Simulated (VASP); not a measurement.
Consider the following.

```cif
data_Al4Sb4
_chemical_formula_sum 'Al4 Sb4'
_space_group_name_H-M_alt 'F-43m'
_space_group_IT_number 216
_space_group_name_Hall 'F -4 2 3'
_cell_length_a 6.16842
_cell_length_b 6.16842
_cell_length_c 6.16842
_cell_angle_alpha 90.000
_cell_angle_beta 90.000
_cell_angle_gamma 90.000
loop_
_atom_site_label
_atom_site_type_symbol
_atom_site_symmetry_multiplicity
_atom_site_Wyckoff_symbol
_atom_site_fract_x
_atom_site_fract_y
_atom_site_fract_z
_atom_site_occupancy
Al1 Al 4 a 0.00000 0.00000 0.00000 1
Sb1 Sb 4 d 0.75000 0.75000 0.75000 1
```
(The calculation used a cell of 2 atoms; values per cell refer to that cell.)

All values below come from PBEsol GGA, VASP's PBE PAW potentials (set 64) (plane waves; VASP). Settings: 480 eV cut-off, 8×8×8 Γ-centred mesh, Gaussian smearing of 0.050 eV, potentials Al Sb.

Each relaxation starts from this cell; other phases were not tried.

Question: The cell is relaxed at 10 GPa. What happens?

Answer: The volume per atom goes from 29.34 to 25.59 Å³ (-12.8 %), and the cell becomes a = b = c = 5.8934 Å, α = β = γ = 90.00°, space group F-43m. The gap on the mesh goes from 1.14 to 0.86 eV.

Question: The cell is relaxed at 30 GPa. What happens?

Answer: The volume per atom goes from 29.34 to 21.83 Å³ (-25.6 %), and the cell becomes a = 5.590 Å, b = 5.590 Å, c = 5.590 Å, α = 90.00°, β = 90.00°, γ = 90.00°, space group F-43m. The gap on the mesh goes from 1.14 to 0.44 eV.

Failed runs are left out, and for metals the shear rows, which the mesh's noise covers.

The compound is AlSb in the zinc blende structure.
